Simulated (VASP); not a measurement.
Input for VASP

### POSCAR
```
BeSe
1
    0.0000000000     2.4941530000     2.4941530000
    2.4941530000     0.0000000000     2.4941530000
    2.4941530000     2.4941530000     0.0000000000
Be Se
1 1
Direct
  0.0000000000   0.0000000000   0.0000000000
  0.2500000000   0.2500000000   0.2500000000
```

INCAR:
```
ENCUT=400   ! plane-wave cut-off (eV)
LMAXMIX=4
LCHARG=F
EDIFF=1E-6
LREAL=F   ! projection in real space or not
ISMEAR=0
EDIFFG=-0.01
NSW=60   ! most ionic steps
IBRION=2   ! conjugate gradients
PREC=Accurate
NELM=100   ! most electronic steps
ISIF=3   ! ions, shape and volume
METAGGA=R2SCAN
ALGO=Normal   ! blocked Davidson
LASPH=T
LMIXTAU=T
SIGMA=0.05
LWAVE=F
SYSTEM=BeSe
```

KPOINTS:
```
Automatic mesh
0
Gamma
  8 8 8
```

POTCAR, in this order: Be Se (PBE.64 set). Program: vasp_std.

Task: Translate this r2SCAN calculation to the unnamed code.

Result: One equivalent input (not run):
Unnamed-code input:
```yaml
crystal:
  lattice:
    - [0.0000000, 2.4941530, 2.4941530]
    - [2.4941530, 0.0000000, 2.4941530]
    - [2.4941530, 2.4941530, 0.0000000]
  atoms:
    - { symbol: Be, position: [0.0000000, 0.0000000, 0.0000000] }
    - { symbol: Se, position: [0.2500000, 0.2500000, 0.2500000] }
kpoints:
  mp_grid: { grid: [8, 8, 8] }
hamiltonian:
  xc: r2scan
  pseudopotentials: { kind: paw }
scf:
  occupations: { method: gaussian, width: 0.05 }
  max_iter: 100
relax:
  max_steps: 60
  f_tol: 0.01
  cell: {}
output: { forces: true, stress: true, eigenvalues: true }
```
Limits of the translation: each code has its own PAW files, so the cut-off isn't converted (ENCUT is set for VASP's; basis.ecutwfc is left out, and the unnamed code then takes the one that its files recommend); the unnamed code stops its SCF on the density residual and VASP on the energy change (EDIFF).

The structure was generated: BeSe was put into the zinc blende type (F-43m), which need not be its known phase. This run relaxes it. Symmetry was kept, so distortions that lower it aren't found.
